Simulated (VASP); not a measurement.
OSZICAR of a VASP run on Er (hcp):

### OSZICAR
```
       N       E                     dE             d eps       ncg     rms          rms(c)
DAV:   1     0.456041308317E+02    0.45604E+02   -0.83955E+03  4421   0.129E+03
DAV:   2    -0.642653825898E+01   -0.52031E+02   -0.50539E+02  4375   0.523E+02
DAV:   3    -0.885988628859E+01   -0.24333E+01   -0.23175E+01  4762   0.591E+01
DAV:   4    -0.896317415496E+01   -0.10329E+00   -0.99259E-01  4660   0.986E+00
DAV:   5    -0.896726961978E+01   -0.40955E-02   -0.40854E-02  4536   0.197E+00    0.247E+01
DAV:   6    -0.889980875507E+01    0.67461E-01   -0.26603E-01  4392   0.921E+00    0.146E+01
DAV:   7    -0.890914607243E+01   -0.93373E-02   -0.70046E-02  4333   0.465E+00    0.119E+00
DAV:   8    -0.890978963307E+01   -0.64356E-03   -0.36725E-03  4395   0.104E+00    0.215E-01
DAV:   9    -0.890963798947E+01    0.15164E-03   -0.96841E-04  4381   0.382E-01    0.680E-02
DAV:  10    -0.890963356421E+01    0.44253E-05   -0.64330E-05  4380   0.127E-01    0.101E-02
DAV:  11    -0.890963192041E+01    0.16438E-05   -0.60669E-06  4857   0.455E-02    0.145E-02
DAV:  12    -0.890963231057E+01   -0.39016E-06   -0.56083E-07  4008   0.838E-03    0.784E-04
DAV:  13    -0.890963235195E+01   -0.41381E-07   -0.22969E-08  2445   0.432E-03
   1 F= -.89096324E+01 E0= -.89097430E+01  d E =0.331989E-03
```

Question: Which electronic solver shows in the log?

Answer: It is blocked Davidson (ALGO = Normal, or the opening steps of other solvers). The INCAR had ALGO = Normal.

Question: Can the final energy be trusted as converged?

Answer: The run converged. It stopped with EDIFF = 1E-7, NELM = 100 (PBE GGA, plane waves, VASP's PBE PAW potentials (set 64)). The 4f electrons are frozen in the core of the lanthanide potential, so the 4f levels and their magnetism are missing.

The crystal is Er metal in the hcp structure, with one of its two atoms moved by 0.2 Å along c on purpose.
